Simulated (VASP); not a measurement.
Level of theory: PBE GGA, VASP's PBE PAW potentials (set 64) (plane waves; VASP).

VASP ran on this input.

File POSCAR:
```
FeS
1
    3.3761000000     0.0000000000     0.0000000000
   -1.6880500000     2.9237890000     0.0000000000
    0.0000000000     0.0000000000     5.6477400000
Fe S
2 2
Direct
  0.0000000000   0.0000000000   0.0000000000
  0.0000000000   0.0000000000   0.5000000000
  0.3333330000   0.6666670000   0.2500000000
  0.6666670000   0.3333330000   0.7500000000
```

KPOINTS:
```
K-points
0
Gamma
  6 6 3
0 0 0
```

**INCAR**
```
SYSTEM = FeS
PREC = Accurate
ENCUT = 300
EDIFF = 1E-6
NELM = 100
ALGO = Normal
LREAL = .FALSE.
LASPH = .TRUE.
ISMEAR = 0
SIGMA = 0.136
GGA = PE
LMAXMIX = 4
LWAVE = .FALSE.
LCHARG = .FALSE.
ISIF = 2
ISPIN = 2
MAGMOM = 4.0 4.0 0.0 0.0
LORBIT = 11
```

POTCAR, in this order: Fe S (PBE.64 set). Program: vasp_std.

Output of the run:

### OSZICAR
```
       N       E                     dE             d eps       ncg     rms          rms(c)
DAV:   1     0.151650058470E+03    0.15165E+03   -0.91760E+03  1272   0.897E+02
DAV:   2    -0.148794385073E+02   -0.16653E+03   -0.15702E+03  1256   0.248E+02
DAV:   3    -0.278558397238E+02   -0.12976E+02   -0.12405E+02  1602   0.758E+01
DAV:   4    -0.283100012291E+02   -0.45416E+00   -0.45059E+00  1542   0.156E+01
DAV:   5    -0.283273975220E+02   -0.17396E-01   -0.17373E-01  1636   0.274E+00    0.231E+01
DAV:   6    -0.280577450952E+02    0.26965E+00   -0.31756E+01  1670   0.840E+01    0.256E+01
DAV:   7    -0.254691756562E+02    0.25886E+01   -0.12694E+01  1490   0.619E+01    0.896E+00
DAV:   8    -0.255839663030E+02   -0.11479E+00   -0.12144E+00  1544   0.744E+00    0.411E+00
DAV:   9    -0.255991359499E+02   -0.15170E-01   -0.67699E-02  1820   0.283E+00    0.114E+00
DAV:  10    -0.256061572217E+02   -0.70213E-02   -0.15164E-02  1688   0.150E+00    0.893E-01
DAV:  11    -0.256082810262E+02   -0.21238E-02   -0.95453E-03  1802   0.111E+00    0.341E-01
DAV:  12    -0.256089988993E+02   -0.71787E-03   -0.28258E-03  1832   0.474E-01    0.155E-01
DAV:  13    -0.256090711621E+02   -0.72263E-04   -0.38537E-04  1418   0.175E-01    0.113E-01
DAV:  14    -0.256090826717E+02   -0.11510E-04   -0.24006E-04  1792   0.199E-01    0.340E-02
DAV:  15    -0.256091016391E+02   -0.18967E-04   -0.50751E-05  1736   0.686E-02    0.219E-02
DAV:  16    -0.256090994960E+02    0.21431E-05   -0.35110E-06  1124   0.235E-02    0.106E-02
DAV:  17    -0.256090998406E+02   -0.34458E-06   -0.18258E-06   976   0.148E-02
   1 F= -.25609100E+02 E0= -.25588711E+02  d E =-.407772E-01  mag=     4.0909
```

**OUTCAR**
```
------------------------ aborting loop because EDIFF is reached ----------------------------------------
  FORCE on cell =-STRESS in cart. coord.  units (eV):
  Direction    XX          YY          ZZ          XY          YZ          ZX
  --------------------------------------------------------------------------------------
  Total       -2.3259552     -2.3259562     -2.5966715      0.0000000     -0.0000000      0.0000000
  in kB      -66.8460732    -66.8461022    -74.6262415      0.0000000     -0.0000000      0.0000000
  external PRESSURE =     -69.4394723 kB  Pullay stress =       0.0000000 kB
  volume of cell :       55.75
      direct lattice vectors                 reciprocal lattice vectors
     3.376100000  0.000000000  0.000000000     0.296199757  0.171010972  0.000000000
    -1.688050000  2.923789000  0.000000000     0.000000000  0.342021945  0.000000000
     0.000000000  0.000000000  5.647740000     0.000000000  0.000000000  0.177061975
 POSITION                                       TOTAL-FORCE (eV/Angst)
 -----------------------------------------------------------------------------------
      0.00000      0.00000      0.00000         0.000000      0.000000      0.000000
      0.00000      0.00000      2.82387         0.000000      0.000000      0.000000
     -0.00000      1.94919      1.41193         0.000000      0.000000      0.000000
      1.68805      0.97460      4.23581        -0.000000      0.000000     -0.000000
 -----------------------------------------------------------------------------------
    total drift:                                0.000000      0.000000      0.000000
  FREE ENERGIE OF THE ION-ELECTRON SYSTEM (eV)
  ---------------------------------------------------
  free  energy   TOTEN  =       -25.6090998406 eV

  energy  without entropy=      -25.5683226562  energy(sigma->0) =      -25.58871125

 total charge

# of ion       s       p       d       tot
------------------------------------------
    1        0.328   0.414   6.322   7.063
    2        0.328   0.414   6.322   7.063
    3        1.331   2.346   0.000   3.677
    4        1.331   2.346   0.000   3.677
--------------------------------------------------
tot          3.318   5.520  12.644  21.482

 magnetization (x)

# of ion       s       p       d       tot
------------------------------------------
    1        0.022   0.019   1.970   2.011
    2        0.022   0.019   1.970   2.011
    3        0.024   0.001   0.000   0.025
    4        0.024   0.001   0.000   0.025
--------------------------------------------------
tot          0.092   0.040   3.939   4.071
```
(Selected blocks of OUTCAR.)

At this cut-off the stress carries a Pulay error, which pulls relaxed volumes low. The moments were started parallel, and other spin orders were not tried in this run.

The structure comes from a measured FeS entry (P6_3/mmc) of the Crystallography Open Database, whose conditions weren't checked. The cell was not relaxed at this level, and its volume differs by -5.9 % from the start's. The k-mesh is coarse (spacing up to 0.37 per Å, 2π included), so the numbers may not be converged in it.
